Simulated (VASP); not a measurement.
VASP runs on Re (space group P6_3/mmc) share one base input (PBE GGA, plane waves, VASP's PBE PAW potentials (set 64)) and change the settings named in each case.

File POSCAR:
```
Re
1
    2.7462590000     0.0000000000     0.0000000000
   -1.3731300000     2.3783310000     0.0000000000
    0.0000000000     0.0000000000     4.4427120000
Re
2
Direct
  0.3333330000   0.6666670000   0.2500000000
  0.6666670000   0.3333330000   0.7500000000
```

**KPOINTS**
```
Automatic mesh
0
Gamma
14 14 8
0 0 0
```

### INCAR
```
# general
SYSTEM  = Re
PREC    = Accurate
ENCUT   = 300
LREAL   = F   # projection in real space or not
LASPH   = T

# electronic loop
EDIFF   = 1E-6   # SCF stop (eV)
NELM    = 100
ALGO    = Normal
LMAXMIX = 6   # l cut-off of mixed one-centre charges

# smearing
ISMEAR  = 0
SIGMA   = 0.136

# functional
GGA     = PE   # PBE

# ions
ISIF    = 2

# output
LWAVE   = F
LCHARG  = F
```

POTCAR, in this order: Re (PBE.64 set). Program: vasp_std.

```
change                                                                                                                              E(σ→0) (eV/atom)  pressure (GPa)  −TS (eV)
----------------------------------------------------------------------------------------------------------------------------------  ----------------  --------------  --------
base run                                                                                                                                    -12.3954            9.49   -0.0135
GGA = PS                                                                                                                                    -13.3567           -0.46   -0.0134
KPOINTS 4×4×3 Γ-centred mesh                                                                                                                     [?]             [?]       [?]
```

Fill in the missing entries.

- KPOINTS 4×4×3 Γ-centred mesh, E(σ→0) (eV/atom): -12.4772
- KPOINTS 4×4×3 Γ-centred mesh, pressure (GPa): 8.56
- KPOINTS 4×4×3 Γ-centred mesh, −TS (eV): -0.0153

Energies of different potentials or functionals have different zeros. At this cut-off the stress carries a Pulay error, which pulls relaxed volumes low.

The structure comes from a computed database's Re entry; how it stands against other phases isn't given here. The cell was not relaxed at this level, and it may have been scaled.
